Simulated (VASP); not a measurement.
# EuZnIn3 (P1) in VASP: single point with PBE+U

Aim: the single point of EuZnIn3 with PBE+U.

Program: VASP 6.6.1. These are calculated values, not measurements. Logs are shortened: lines on timing, memory, paths and dates and some standing lists are left out, and cuts for length are marked.

## Step 1: The cell of the first run

The typed cell holds 5 atoms: a = 4.586 Å, b = 4.583 Å, c = 6.983 Å, α = 70.87°, β = 70.83°, γ = 90.09°.

## Step 2: Single point, PBE+U, collinear spin, ferromagnetic start

INCAR reads:

```
SYSTEM = EuZnIn3
PREC = Accurate ; ENCUT = 520
EDIFF = 1E-6 ; ISMEAR = -1
SIGMA = 0.1 ; LREAL = .False.
LASPH = .True. ; NELM = 150
ALGO = Normal ; ISIF = 2
LWAVE = .False. ; LCHARG = .True.
ISPIN = 2 ; MAGMOM = 7.62 -0.01 -0.01 -0.01 -0.01
LORBIT = 11 ; LMAXMIX = 6
LDAU = .True. ; LDAUTYPE = 1
LDAUL = 3 -1 -1 ; LDAUU = 5.72 0 0
LDAUJ = 0.6 0 0 ; LDAUPRINT = 1
GGA = PE ; LELF = .True.
LVHAR = .True. ; NBANDS = 46
```

KPOINTS reads:

```
regular mesh
0
Gamma
  4 4 3
  0 0 0
```

POSCAR reads:

```
EuZnIn3
1.0
   -0.0037660000      4.5857750000     -0.0014320000
    4.5833870000     -0.0037660000     -0.0001490000
    2.2900100000      2.2929320000     -6.1851510000
Eu In Zn
1 3 1
Direct
    0.9664750000      0.0299520000      0.0392180000
    0.6557960000      0.6077630000      0.7671820000
    0.4113150000      0.3939760000      0.2342810000
    0.7493520000      0.2012150000      0.5053560000
    0.2403300000      0.7177550000      0.4922510000
```

Potentials or basis: VASP PAW PBE potentials, release 64 (Eu, In_d, Zn).

Command:

```console
cat potpaw_PBE.64/Eu/POTCAR potpaw_PBE.64/In_d/POTCAR potpaw_PBE.64/Zn/POTCAR > POTCAR
mpirun -np 1 vasp_std > vasp.out
```

OUTCAR:

```text
SYSTEM = EuZnIn3
   PREC = Accurate
   ENCUT = 520
   EDIFF = 1E-6
   ISMEAR = -1
   LREAL = .False.
   LASPH = .True.
   NELM = 150
   ISIF = 2
   ISPIN = 2
   LORBIT = 11
   GGA = PE

 ion  position               nearest neighbor table
   1  0.966  0.030  0.039-   3 3.22   2 3.34   4 3.43   3 3.45   3 3.48   2 3.65   2 3.68   3 3.71

   2  0.656  0.608  0.767-   5 2.67   4 2.67   3 2.89   4 2.95   5 3.06   1 3.34   1 3.65   1 3.68

   3  0.411  0.394  0.234-   5 2.62   4 2.76   2 2.89   4 2.95   5 2.98   1 3.22   1 3.45   1 3.48
                             1 3.71
   4  0.749  0.201  0.505-   2 2.67   3 2.76   3 2.95   2 2.95   5 3.16   5 3.22   5 3.26   5 3.33
                             1 3.43
   5  0.240  0.718  0.492-   3 2.62   2 2.67   3 2.98   2 3.06   4 3.16   4 3.22   4 3.26   4 3.33

  LATTYP: Found a triclinic cell.
 ALAT       =     9.5294284860
 B/A-ratio  =     0.4809720285
 C/A-ratio  =     1.2979499899
 COS(alpha) =     0.0000645114
 COS(beta)  =     0.6488714158
 COS(gamma) =     0.7218952063

  Lattice vectors:

 A1 = (  -6.8771630000,   2.2966090000,   6.1838680000)
 A2 = (  -4.5833870000,   0.0037660000,   0.0001490000)
 A3 = (  -0.0003990000,  -0.0038550000,  12.3687210000)

Analysis of symmetry for initial positions (statically):
=====================================================================
 Subroutine PRICEL returns:
 Original cell was already a primitive cell.

 Routine SETGRP: Setting up the symmetry group for a
 triclinic supercell.

 Subroutine GETGRP returns: Found  1 space group operations
 (whereof  1 operations were pure point group operations)
 out of a pool of  2 trial point group operations.

The static configuration has the point symmetry C_1 .

Analysis of symmetry for dynamics (positions and initial velocities):
=====================================================================
 Subroutine PRICEL returns:
 Original cell was already a primitive cell.

 Routine SETGRP: Setting up the symmetry group for a
 triclinic supercell.

 Subroutine GETGRP returns: Found  1 space group operations
 (whereof  1 operations were pure point group operations)
 out of a pool of  2 trial point group operations.

The dynamic configuration has the point symmetry C_1 .

Analysis of structural, dynamic, and magnetic symmetry:
=====================================================================
 Subroutine PRICEL returns:
 Original cell was already a primitive cell.

 Routine SETGRP: Setting up the symmetry group for a
 triclinic supercell.

 Subroutine GETGRP returns: Found  1 space group operations
 (whereof  1 operations were pure point group operations)
 out of a pool of  2 trial point group operations.

The overall configuration has the point symmetry C_1 .

 Subroutine INISYM returns: Found  1 space group operations
 (whereof  1 operations are pure point group operations),
 and found     1 'primitive' translations

----------------------------------------------------------------------------------------

                                     Primitive cell

  volume of cell :     129.9851

  direct lattice vectors                    reciprocal lattice vectors
[... 101 lines left out ...]
   POTIM  = 0.5000    time-step for ionic-motion
   TEBEG  =    0.0;   TEEND  =   0.0 temperature during run
   PSTRESS=    0.0 pullay stress
   NELECT =      68.0000    total number of electrons
   NUPDOWN=      -1.0000    fix difference up-down
   EMIN   =  10.00;   EMAX   =-10.00  energy-range for DOS
   EFERMI =   0.00;   METHOD = LEGACY
   ISMEAR =    -1;   SIGMA  =   0.10  broadening in eV -4-tet -1-fermi 0-gaus
   EFERMI_NEDOS =   21; number of points for ismear=-14 and -15
   IALGO  =     38    algorithm
   IMIX   =      4    mixing-type and parameters
     AMIX     =   0.40;   BMIX     =  1.00
     AMIX_MAG =   1.60;   BMIX_MAG =  1.00
  volume/ion in A,a.u.               =      26.00       175.44
  Fermi-wavevector in a.u.,A,eV,Ry     =   1.319107  2.492750 23.674711  1.740042
  Thomas-Fermi vector in A             =   2.449029
   LORBIT       =     11    0 simple, 1 ext, 2 COOP (PROOUT), +10 PAW based schemes
 LDA+U is selected, type is set to LDAUTYPE =  1
   angular momentum for each species LDAUL =     3   -1   -1
   U (eV)           for each species LDAUU =   5.7  0.0  0.0
   J (eV)           for each species LDAUJ =   0.6  0.0  0.0
   GGA     = PE    functional components
   LHFCALC =     F    Hartree Fock is set to
   AEXX    =    0.0000 exact exchange contribution
   IVDW    =     0    specifies the selected vdW correction
   LEPSILON=     F    determine dielectric tensor
   LRPA    =     F    only Hartree local field effects (RPA)
 spin polarized calculation
  energy-cutoff  :      520.00
  volume of cell :      129.99
 maximum number of plane-waves:      3532
 NGX is ok and might be reduce to    36
   NGX = 17   NGY = 17   NGZ = 25

atom =   1  type =  1  l = 3

 onsite density matrix

spin component  1

  0.9740  0.0005  0.0005  0.0002 -0.0001  0.0001 -0.0000
  0.0005  0.9686 -0.0008 -0.0009  0.0007 -0.0000  0.0003
  0.0005 -0.0008  0.9757 -0.0001 -0.0001  0.0003 -0.0001
  0.0002 -0.0009 -0.0001  0.9750  0.0008 -0.0001  0.0002
 -0.0001  0.0007 -0.0001  0.0008  0.9751  0.0006 -0.0003
  0.0001 -0.0000  0.0003 -0.0001  0.0006  0.9767  0.0000
 -0.0000  0.0003 -0.0001  0.0002 -0.0003  0.0000  0.9737

spin component  2

  0.0006 -0.0000 -0.0001 -0.0000  0.0000  0.0000  0.0000
 -0.0000  0.0009 -0.0000  0.0000  0.0000 -0.0000  0.0000
 -0.0001 -0.0000  0.0005 -0.0000 -0.0000  0.0000 -0.0000
 -0.0000  0.0000 -0.0000  0.0005 -0.0000  0.0000  0.0000
  0.0000  0.0000 -0.0000 -0.0000  0.0006 -0.0000  0.0002
  0.0000 -0.0000  0.0000  0.0000 -0.0000  0.0007  0.0000
  0.0000  0.0000 -0.0000  0.0000  0.0002  0.0000  0.0006

 occupancies and eigenvectors

  o =  0.0004  v =  0.0000  0.0000  0.0000  0.0000  0.0000  0.0000  0.0000  0.4501  0.0571  0.5480  0.1219  0.5024  0.0718 -0.4706      0.0000  0.0000  0.0000  0.0000  0.0000  0.0000  0.0000  0.0000  0.0000  0.0000  0.0000  0.0000  0.0000  0.0000
  o =  0.0004  v =  0.0000  0.0000  0.0000  0.0000  0.0000  0.0000  0.0000  0.4538  0.0640  0.5281 -0.0783 -0.4561 -0.1245  0.5305      0.0000  0.0000  0.0000  0.0000  0.0000  0.0000  0.0000  0.0000  0.0000  0.0000  0.0000  0.0000  0.0000  0.0000
  o =  0.0005  v =  0.0000  0.0000  0.0000  0.0000  0.0000  0.0000  0.0000  0.0095 -0.1234 -0.0366  0.9752 -0.1286 -0.1160  0.0492      0.0000  0.0000  0.0000  0.0000  0.0000  0.0000  0.0000  0.0000  0.0000  0.0000  0.0000  0.0000  0.0000  0.0000
  o =  0.0007  v =  0.0000  0.0000  0.0000  0.0000  0.0000  0.0000  0.0000 -0.4569 -0.0199  0.3792  0.1057  0.2608  0.6356  0.4049      0.0000  0.0000  0.0000  0.0000  0.0000  0.0000  0.0000  0.0000  0.0000  0.0000  0.0000  0.0000  0.0000  0.0000
  o =  0.0007  v =  0.0000  0.0000  0.0000  0.0000  0.0000  0.0000  0.0000  0.5159  0.0863 -0.3979  0.0524 -0.2051  0.7213 -0.0549      0.0000  0.0000  0.0000  0.0000  0.0000  0.0000  0.0000  0.0000  0.0000  0.0000  0.0000  0.0000  0.0000  0.0000
  o =  0.0008  v =  0.0000  0.0000  0.0000  0.0000  0.0000  0.0000  0.0000  0.3387 -0.1943 -0.3292 -0.0069  0.6284 -0.1788  0.5587      0.0000  0.0000  0.0000  0.0000  0.0000  0.0000  0.0000  0.0000  0.0000  0.0000  0.0000  0.0000  0.0000  0.0000
  o =  0.0009  v =  0.0000  0.0000  0.0000  0.0000  0.0000  0.0000  0.0000 -0.0428  0.9653 -0.0950  0.1187  0.1343 -0.0982  0.1247      0.0000  0.0000  0.0000  0.0000  0.0000  0.0000  0.0000  0.0000  0.0000  0.0000  0.0000  0.0000  0.0000  0.0000
  o =  0.9682  v = -0.1047  0.9668  0.1116  0.1481 -0.1240  0.0101 -0.0671  0.0000  0.0000  0.0000  0.0000  0.0000  0.0000  0.0000      0.0000  0.0000  0.0000  0.0000  0.0000  0.0000  0.0000  0.0000  0.0000  0.0000  0.0000  0.0000  0.0000  0.0000
  o =  0.9736  v =  0.0016  0.1207  0.1047 -0.2160  0.2709 -0.0756  0.9213  0.0000  0.0000  0.0000  0.0000  0.0000  0.0000  0.0000      0.0000  0.0000  0.0000  0.0000  0.0000  0.0000  0.0000  0.0000  0.0000  0.0000  0.0000  0.0000  0.0000  0.0000
  o =  0.9740  v =  0.9585  0.1435 -0.2351 -0.0635  0.0322 -0.0018 -0.0183  0.0000  0.0000  0.0000  0.0000  0.0000  0.0000  0.0000      0.0000  0.0000  0.0000  0.0000  0.0000  0.0000  0.0000  0.0000  0.0000  0.0000  0.0000  0.0000  0.0000  0.0000
  o =  0.9745  v = -0.0452  0.1236  0.1678 -0.5780  0.6496 -0.2314 -0.3807  0.0000  0.0000  0.0000  0.0000  0.0000  0.0000  0.0000      0.0000  0.0000  0.0000  0.0000  0.0000  0.0000  0.0000  0.0000  0.0000  0.0000  0.0000  0.0000  0.0000  0.0000
  o =  0.9757  v =  0.1814 -0.0985  0.5541  0.6594  0.3539 -0.2995 -0.0244  0.0000  0.0000  0.0000  0.0000  0.0000  0.0000  0.0000      0.0000  0.0000  0.0000  0.0000  0.0000  0.0000  0.0000  0.0000  0.0000  0.0000  0.0000  0.0000  0.0000  0.0000
  o =  0.9760  v =  0.1804 -0.0720  0.7278 -0.3955 -0.5251 -0.0110 -0.0128  0.0000  0.0000  0.0000  0.0000  0.0000  0.0000  0.0000      0.0000  0.0000  0.0000  0.0000  0.0000  0.0000  0.0000  0.0000  0.0000  0.0000  0.0000  0.0000  0.0000  0.0000
  o =  0.9770  v = -0.0529  0.0023 -0.2376 -0.0450 -0.2952 -0.9224  0.0274  0.0000  0.0000  0.0000  0.0000  0.0000  0.0000  0.0000      0.0000  0.0000  0.0000  0.0000  0.0000  0.0000  0.0000  0.0000  0.0000  0.0000  0.0000  0.0000  0.0000  0.0000

 number of electron      68.0000000 magnetization       7.0317060

 Free energy of the ion-electron system (eV)
  ---------------------------------------------------
  ext. energy  EPLUGINS =         0.00000000
  ---------------------------------------------------
  free energy    TOTEN  =       -20.52976087 eV

  energy without entropy =      -20.48557424  energy(sigma->0) =      -20.50766755

 E-fermi :   5.5075     XC(G=0): -10.0650

 val. band max:        5.4869216980   @ k =   0.2500  -0.2500   0.3333
 cond. band min:       5.6225989368   @ k =  -0.0000  -0.2500   0.3333
 fundamental gap:      0.1356772387
 Fermi energy:         5.5075043921

 spin component 1

 k-point     1 :       0.0000    0.0000    0.0000
  band No.  band energies     occupation
      1     -35.1973      1.00000
      2     -14.1730      1.00000
      3     -14.1303      1.00000
      4     -14.1002      1.00000
      5      -9.5533      1.00000
      6      -9.4793      1.00000
[... 2345 lines left out ...]
     45      13.4757      0.00000
     46      13.6120      0.00000

 [... further k-points ...]

------------------------ aborting loop because EDIFF is reached ----------------------------------------

  FORCE on cell =-STRESS in cart. coord.  units (eV):
  Direction    XX          YY          ZZ          XY          YZ          ZX
  --------------------------------------------------------------------------------------
  -------------------------------------------------------------------------------------
  Total        3.2206032      2.2629202      2.4141401     -0.8420495     -0.1145264      0.3412051
  in kB       39.6966693     27.8924131     29.7563269    -10.3789753     -1.4116356      4.2056427
  external PRESSURE =      32.4484698 kB  Pullay stress =       0.0000000 kB

 VOLUME and BASIS-vectors are now :
 -----------------------------------------------------------------------------
  energy-cutoff  :      520.00
  volume of cell :      129.99
      direct lattice vectors                 reciprocal lattice vectors
    -0.003766000  4.585775000 -0.001432000     0.000181828  0.218091066  0.080917082
     4.583387000 -0.003766000 -0.000149000     0.218182060  0.000204428  0.080856205
     2.290010000  2.292932000 -6.185151000    -0.000005298 -0.000050498 -0.161698222

 POSITION                                       TOTAL-FORCE (eV/Angst)
 -----------------------------------------------------------------------------------
      0.22345      4.52185     -0.24396        -0.704512      0.553107      0.363191
      4.54000      4.76414     -4.74617        -0.644842     -0.555252     -0.870185
      2.34070      2.42190     -1.44971        -0.105989     -0.806880      0.593137
      2.07669      4.59435     -3.12681         0.977592      0.328055      0.028977
      4.41610      2.22809     -3.04510         0.477751      0.480971     -0.115120
 -----------------------------------------------------------------------------------
    total drift:                                0.000166      0.000395     -0.000286

  FREE ENERGIE OF THE ION-ELECTRON SYSTEM (eV)
  ---------------------------------------------------
  free  energy   TOTEN  =       -20.5297608655 eV

  energy  without entropy=      -20.4855742387  energy(sigma->0) =      -20.50766755

 total charge

# of ion       s       p       d       f       tot
--------------------------------------------------
    1        2.031   5.759   0.257   6.816  14.863
    2        0.903   0.785   9.835   0.000  11.524
    3        0.906   0.815   9.835   0.000  11.556
    4        0.902   0.744   9.851   0.000  11.497
    5        0.616   0.381   9.717   0.000  10.714
--------------------------------------------------
tot          5.357   8.484  39.496   6.816  60.153

 magnetization (x)

# of ion       s       p       d       f       tot
--------------------------------------------------
    1       -0.014  -0.117   0.058   6.808   6.735
    2       -0.006  -0.010   0.001   0.000  -0.016
    3       -0.006  -0.007   0.001   0.000  -0.012
    4       -0.005  -0.010  -0.000   0.000  -0.015
    5       -0.006  -0.005  -0.000   0.000  -0.011
--------------------------------------------------
tot         -0.037  -0.149   0.060   6.808   6.682
```

It took 5.1 min on 1 thread of Intel Xeon 6975P-C (Granite Rapids), shared host; peak memory 0.48 GiB.

What came out:

* Free energy: -20.5298 eV
* Pressure: 3.2 GPa
* Largest force: 1.217 eV/Å
* Net moment: 7.03 μB per cell
* Site moments: Eu +6.74; In -0.02, -0.01 (each value once); Zn -0.01 μB
* Valence electrons inside the program's atomic spheres: Eu 14.86; In 11.52, 11.56, 11.50; Zn 10.71

Forces on the atoms (eV/Å):
```
Eu  -0.705  0.553  0.363
In  -0.645 -0.555 -0.870
In  -0.106 -0.807  0.593
In   0.978  0.328  0.029
Zn   0.478  0.481 -0.115
```

Stress tensor (GPa, compression positive):
```
 3.97 -1.04  0.42
-1.04  2.79 -0.14
 0.42 -0.14  2.98
```

Levels at points of the mesh, in eV from the Fermi level:
Spin up:
```csv
k point,band 34,band 35,band 36,band 37,band 38,band 39,band 40,band 41,band 42,band 43
"(0.00, 0.00, 0.00)",-1.32,-1.27,-1.18,-0.59,0.20,1.18,1.68,2.04,2.80,3.24
"(0.50, 0.00, 0.00)",-1.33,-1.31,-0.59,-0.21,0.37,0.93,1.58,1.86,2.43,2.80
"(0.00, 0.50, 0.00)",-1.34,-1.31,-0.48,-0.21,0.21,1.22,1.59,1.94,2.10,2.89
"(0.50, 0.50, 0.00)",-1.34,-1.33,-1.33,-1.31,-1.28,0.98,1.63,1.92,2.78,3.77
```
Spin down:
| k point | band 29 | band 30 | band 31 | band 32 | band 33 | band 34 |
| --- | --- | --- | --- | --- | --- | --- |
| (0.00, 0.00, 0.00) | -1.17 | -0.69 | 0.52 | 1.22 | 1.75 | 2.19 |
| (0.50, 0.00, 0.00) | -0.48 | -0.13 | 0.50 | 0.98 | 1.71 | 1.89 |
| (0.00, 0.50, 0.00) | -0.38 | -0.25 | 0.46 | 1.17 | 1.70 | 2.09 |
| (0.50, 0.50, 0.00) | -2.53 | -1.85 | -1.21 | 1.01 | 1.94 | 2.20 |

Eigenvalues of the final occupation matrices:
```csv
site,spin,trace,eigenvalues
site 1 f,1,6.82,0.97 0.97 0.97 0.97 0.98 0.98 0.98
site 1 f,2,0.00,0.00 0.00 0.00 0.00 0.00 0.00 0.00
```

Caveat: the k points lie up to 0.37 Å⁻¹ apart; spin-orbit coupling is left out, which moves the levels of the heavy elements; forces of over 1 eV/Å act on the atoms, so gaps and moduli don't describe the material at rest. The state reached can hang on the start; a lower one may exist.
